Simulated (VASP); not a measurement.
# Nb2W (P4/mmm) in VASP: further runs, part 2 of 3

VASP 6.6.1. The steps go on from the part before.

### 3 Relaxation of cell and atoms, PBE

This run uses another cell than the first one, of 15.64 Å³/atom, 0.761 times its volume.

File INCAR:

```
SYSTEM = Nb2W
ALGO = Fast ; EDIFF = 1E-6
EDIFFG = -0.04 ; ENCUT = 600
GGA = PE ; IBRION = 2
ISIF = 3 ; ISMEAR = 0
LASPH = .True. ; LCHARG = .False.
LREAL = .False. ; LWAVE = .False.
NELM = 100 ; NSW = 90
PREC = Accurate ; SIGMA = 0.1
```

File KPOINTS:

```
k-points
0
Gamma
  4 4 6
  0 0 0
```

File POSCAR:

```
Nb2W
1.0
    4.1448531315      0.0000000000      0.0000000000
    0.0000000000      4.1448531315      0.0000000000
    0.0000000000      0.0000000000      2.7304481846
Nb W
2 1
Direct
    0.0000000000      0.5000000000      0.5000000000
    0.5000000000      0.0000000000      0.5000000000
    0.0000000000      0.0000000000      0.0000000000
```

Potentials or basis: VASP PAW PBE potentials, release 64 (Nb_sv, W_sv).

On the command line:

```
$ cat potpaw_PBE.64/Nb_sv/POTCAR potpaw_PBE.64/W_sv/POTCAR > POTCAR
$ mpirun -np 1 vasp_std > vasp.out
```

OUTCAR:

```text
SYSTEM = Nb2W
   EDIFF = 1E-6
   EDIFFG = -0.04
   ENCUT = 600
   GGA = PE
   IBRION = 2
   ISIF = 3
   ISMEAR = 0
   LASPH = .True.
   LREAL = .False.
   NELM = 100
   NSW = 90
   PREC = Accurate

 ion  position               nearest neighbor table
   1  0.000  0.500  0.500-   3 2.48   3 2.48   3 2.48   3 2.48   2 2.93   2 2.93   2 2.93   2 2.93

   2  0.500  0.000  0.500-   3 2.48   3 2.48   3 2.48   3 2.48   1 2.93   1 2.93   1 2.93   1 2.93

   3  0.000  0.000  0.000-   1 2.48   2 2.48   1 2.48   2 2.48   1 2.48   1 2.48   2 2.48   2 2.48

  LATTYP: Found a simple tetragonal cell.
 ALAT       =     4.1448531315
 C/A-ratio  =     0.6587563173

  Lattice vectors:

 A1 = (   4.1448531315,   0.0000000000,   0.0000000000)
 A2 = (   0.0000000000,   4.1448531315,   0.0000000000)
 A3 = (   0.0000000000,   0.0000000000,   2.7304481846)

Analysis of symmetry for initial positions (statically):
=====================================================================
 Subroutine PRICEL returns:
 Original cell was already a primitive cell.

 Routine SETGRP: Setting up the symmetry group for a
 simple tetragonal supercell.

 Subroutine GETGRP returns: Found 16 space group operations
 (whereof 16 operations were pure point group operations)
 out of a pool of 16 trial point group operations.

The static configuration has the point symmetry D_4h.

Analysis of symmetry for dynamics (positions and initial velocities):
=====================================================================
 Subroutine PRICEL returns:
 Original cell was already a primitive cell.

 Routine SETGRP: Setting up the symmetry group for a
 simple tetragonal supercell.

 Subroutine GETGRP returns: Found 16 space group operations
 (whereof 16 operations were pure point group operations)
 out of a pool of 16 trial point group operations.

The dynamic configuration has the point symmetry D_4h.

 Subroutine INISYM returns: Found 16 space group operations
 (whereof 16 operations are pure point group operations),
 and found     1 'primitive' translations

----------------------------------------------------------------------------------------

                                     Primitive cell

  volume of cell :      46.9086

  direct lattice vectors                    reciprocal lattice vectors
     4.144853131  0.000000000  0.000000000     0.241263072  0.000000000  0.000000000
     0.000000000  4.144853131  0.000000000     0.000000000  0.241263072  0.000000000
     0.000000000  0.000000000  2.730448185     0.000000000  0.000000000  0.366240241

  length of vectors
     4.144853131  4.144853131  2.730448185     0.241263072  0.241263072  0.366240241

  position of ions in fractional coordinates (direct lattice)
     0.000000000  0.500000000  0.500000000
     0.500000000  0.000000000  0.500000000
     0.000000000  0.000000000  0.000000000

  ion indices of the primitive-cell ions
   primitive index   ion index
                 1           1
                 2           2
                 3           3

----------------------------------------------------------------------------------------

 KPOINTS: k-points

Automatic generation of k-mesh.
 Grid dimensions read from file:
 generate k-points for:    4    4    6

 Generating k-lattice:

  Cartesian coordinates                     Fractional coordinates (reciprocal lattice)
     0.060315768  0.000000000  0.000000000     0.250000000  0.000000000  0.000000000
     0.000000000  0.060315768  0.000000000     0.000000000  0.250000000  0.000000000
     0.000000000  0.000000000  0.061040040     0.000000000  0.000000000  0.166666667

  Length of vectors
     0.060315768  0.060315768  0.061040040

  Shift w.r.t. Gamma in fractional coordinates (k-lattice)
     0.000000000  0.000000000  0.000000000

 Subroutine IBZKPT returns following result:
 ===========================================

 Found     24 irreducible k-points:

 Following reciprocal coordinates:
            Coordinates               Weight
  0.000000  0.000000  0.000000      1.000000
  0.250000  0.000000  0.000000      4.000000
  0.500000  0.000000  0.000000      2.000000
  0.250000  0.250000  0.000000      4.000000
  0.500000  0.250000  0.000000      4.000000
  0.500000  0.500000  0.000000      1.000000
[... 16 lines left out ...]
  0.500000  0.250000  0.500000      4.000000
  0.500000  0.500000  0.500000      1.000000
   k-points           NKPTS =     24   k-points in BZ     NKDIM =     24   number of bands    NBANDS=     24
   number of dos      NEDOS =    301   number of ions     NIONS =      3
   total plane-waves  NPLWV =  31104
   dimension x,y,z NGX =    36 NGY =   36 NGZ =   24
   dimension x,y,z NGXF=    72 NGYF=   72 NGZF=   48
   ions per type =               2   1
   NGX,Y,Z   is equivalent  to a cutoff of  14.44, 14.44, 14.61 a.u.
   NGXF,Y,Z  is equivalent  to a cutoff of  28.88, 28.88, 29.23 a.u.
 SYSTEM =  Nb2W
   PREC   = accura    normal or accurate (medium, high low for compatibility)
   ISTART =      0    job   : 0-new  1-cont  2-samecut
   ICHARG =      2    charge: 1-file 2-atom 10-const
   ISPIN  =      1    spin polarized calculation?
   LNONCOLLINEAR =      F non collinear calculations
   LSORBIT =      F    spin-orbit coupling
   LASPH  =      T    aspherical Exc in radial PAW
   ENCUT  =  600.0 eV  44.10 Ry    6.64 a.u.   8.28  8.28  5.45*2*pi/ulx,y,z
   NELM   =    100;   NELMIN=  2; NELMDL= -5     # of ELM steps
   EDIFF  = 0.1E-05   stopping-criterion for ELM
   LREAL  =      F    real-space projection
   EDIFFG = -.4E-01   stopping-criterion for IOM
   NSW    =     90    number of steps for IOM
   IBRION =      2    ionic relax: 0-MD 1-quasi-New 2-CG
   NFREE  =      1    steps in history (QN), initial steepest desc. (CG)
   ISIF   =      3    stress and relaxation
   ISYM   =      2    0-nonsym 1-usesym 2-fastsym
   POTIM  = 0.5000    time-step for ionic-motion
   TEBEG  =    0.0;   TEEND  =   0.0 temperature during run
   PSTRESS=    0.0 pullay stress
   NELECT =      40.0000    total number of electrons
   NUPDOWN=      -1.0000    fix difference up-down
   EMIN   =  10.00;   EMAX   =-10.00  energy-range for DOS
   EFERMI =   0.00;   METHOD = LEGACY
   ISMEAR =     0;   SIGMA  =   0.10  broadening in eV -4-tet -1-fermi 0-gaus
   EFERMI_NEDOS =   21; number of points for ismear=-14 and -15
   IALGO  =     68    algorithm
   IMIX   =      4    mixing-type and parameters
     AMIX     =   0.40;   BMIX     =  1.00
     AMIX_MAG =   1.60;   BMIX_MAG =  1.00
  volume/ion in A,a.u.               =      15.64       105.52
  Fermi-wavevector in a.u.,A,eV,Ry     =   1.552425  2.933659 32.790377  2.410025
  Thomas-Fermi vector in A             =   2.656802
   LORBIT       =      0    0 simple, 1 ext, 2 COOP (PROOUT), +10 PAW based schemes
   GGA     = PE    functional components
   LHFCALC =     F    Hartree Fock is set to
   AEXX    =    0.0000 exact exchange contribution
   IVDW    =     0    specifies the selected vdW correction
   LEPSILON=     F    determine dielectric tensor
   LRPA    =     F    only Hartree local field effects (RPA)
 conjugate gradient relaxation of ions
 non-spin polarized calculation
 RMM-DIIS sequential band-by-band and
 Gauss-broadening in eV      SIGMA  =   0.10
  energy-cutoff  :      600.00
  volume of cell :       46.91
 maximum number of plane-waves:      1579
 NGX is ok and might be reduce to    36
   NGX = 17   NGY = 17   NGZ = 11

--------------------------------------- Ionic step        1  -------------------------------------------

 number of electron      39.9999998 magnetization

 Free energy of the ion-electron system (eV)
  ---------------------------------------------------
  ext. energy  EPLUGINS =         0.00000000
  ---------------------------------------------------
  free energy    TOTEN  =       -28.16061681 eV

  energy without entropy =      -28.14684592  energy(sigma->0) =      -28.15373136

 E-fermi :  12.7198     XC(G=0): -13.1368

 val. band max:       12.6949373592   @ k =   0.5000   0.2500   0.5000
 cond. band min:      12.7551794934   @ k =   0.2500   0.0000   0.0000
 fundamental gap:      0.0602421342
 Fermi energy:        12.7198405779
[... 1405 lines left out ...]
  FREE ENERGIE OF THE ION-ELECTRON SYSTEM (eV)
  ---------------------------------------------------
  free  energy   TOTEN  =       -31.0409472280 eV

  energy  without entropy=      -31.0232177959  energy(sigma->0) =      -31.03208251

[... ionic steps 4 to 7 ...]

--------------------------------------- Ionic step        8  -------------------------------------------

 number of electron      40.0000006 magnetization

------------------------ aborting loop because EDIFF is reached ----------------------------------------
[... 69 lines left out ...]
--------------------------------------- Ionic step       10  -------------------------------------------

 number of electron      40.0000006 magnetization

 Free energy of the ion-electron system (eV)
  ---------------------------------------------------
  ext. energy  EPLUGINS =         0.00000000
  ---------------------------------------------------
  free energy    TOTEN  =       -31.18518181 eV

  energy without entropy =      -31.16763201  energy(sigma->0) =      -31.17640691

 E-fermi :   8.9540     XC(G=0): -11.7308

 val. band max:        8.9526394754   @ k =   0.5000   0.5000   0.3333
 cond. band min:       8.9689719258   @ k =   0.2500   0.2500   0.5000
 fundamental gap:      0.0163324504
 Fermi energy:         8.9540330866
[... 676 lines left out ...]
  FREE ENERGIE OF THE ION-ELECTRON SYSTEM (eV)
  ---------------------------------------------------
  free  energy   TOTEN  =       -31.1851818121 eV

  energy  without entropy=      -31.1676320148  energy(sigma->0) =      -31.17640691

 reached required accuracy - stopping structural energy minimisation
```

OSZICAR:

```text
N       E                     dE             d eps       ncg     rms          rms(c)
DAV:   1     0.565350885544E+03    0.56535E+03   -0.24283E+04  1152   0.206E+03
DAV:   2     0.183257500158E+02   -0.54703E+03   -0.54119E+03  1240   0.743E+02
[... 283 lines left out ...]
RMM:   6    -0.311851640019E+02   -0.32983E-04   -0.51831E-04  1617   0.147E-01    0.245E-02
RMM:   7    -0.311851774337E+02   -0.13432E-04   -0.11286E-04  1768   0.726E-02    0.310E-02
RMM:   8    -0.311851844996E+02   -0.70659E-05   -0.60502E-05  1616   0.437E-02    0.287E-02
RMM:   9    -0.311851817520E+02    0.27477E-05   -0.22231E-05  1347   0.330E-02    0.241E-02
RMM:  10    -0.311851816456E+02    0.10638E-06   -0.12938E-05  1206   0.243E-02    0.173E-02
RMM:  11    -0.311851818121E+02   -0.16652E-06   -0.74795E-06  1110   0.196E-02
  10 F= -.31185182E+02 E0= -.31176407E+02  d E =-.555730E-03
```

It took 9.2 min on 1 thread of AMD EPYC 7R13 (Zen 3), shared host; peak memory 0.17 GiB.

Results:

- Free energy: -31.1852 eV
- Relaxed volume: 20.53 Å³/atom
- Relaxed cell: a = 4.428 Å, b = 4.428 Å, c = 3.141 Å, α = 90.00°, β = 90.00°, γ = 90.00°
- Space group after relaxing (to 0.05 Å): P4/mmm (No. 123)
- Energy gained by relaxing: 1008.2 meV/atom
- Ionic steps: 10
- Pressure after relaxing: 0.0 GPa
- Band gap on the k mesh: none (metal or under the smearing width)

Step by step:
```csv
step,energy change (eV),largest force (eV/Å),pressure (GPa),volume (Å³)
1,0.0000,0.0000,76.66,46.91
2,5.4268,0.0000,-26.69,117.73
3,-2.8803,0.0000,-9.23,65.83
4,-2.9841,0.0000,-3.15,63.03
5,-2.9929,0.0000,-0.58,62.00
6,-2.9919,0.0000,-1.43,62.33
7,-3.0240,0.0000,-0.68,61.85
8,-3.0240,0.0000,-0.68,61.84
9,-3.0232,0.0000,1.12,61.18
10,-3.0246,0.0000,-0.02,61.58
```

Final structure:
```xyz
3
Lattice="4.4276 0.0000 0.0000 0.0000 4.4276 0.0000 0.0000 0.0000 3.1414" Properties=species:S:1:pos:R:3 pbc="T T T"
Nb    0.0000    2.2138    1.5707
Nb    2.2138    0.0000    1.5707
W     0.0000    0.0000    0.0000
```

Levels at points of the mesh, in eV from the Fermi level:
```
           k point  band 18  band 19  band 20  band 21  band 22  band 23
(0.00, 0.00, 0.00)    -1.87    -1.87     1.57     2.54     2.54     2.84
(0.50, 0.00, 0.00)    -1.14    -0.49    -0.48     0.30     0.48     1.38
(0.50, 0.50, 0.00)    -1.52    -0.34     0.36     0.62     0.87     0.87
(0.00, 0.00, 0.50)    -1.48    -0.93    -0.93    -0.33     0.25     0.90
(0.50, 0.00, 0.50)    -1.18    -0.86    -0.71    -0.11     0.27     1.60
(0.50, 0.50, 0.50)     0.35     0.35     1.57     2.27     2.84     2.84
```

Caveat: the k mesh is coarse (spacing up to 0.38 Å⁻¹), so the values aren't converged; the volume moved by over 15 % at a fixed basis, so the end points are rough. The run has no spin-orbit coupling, so splittings on W are missing.

(Part 2 of 3 ends here.)
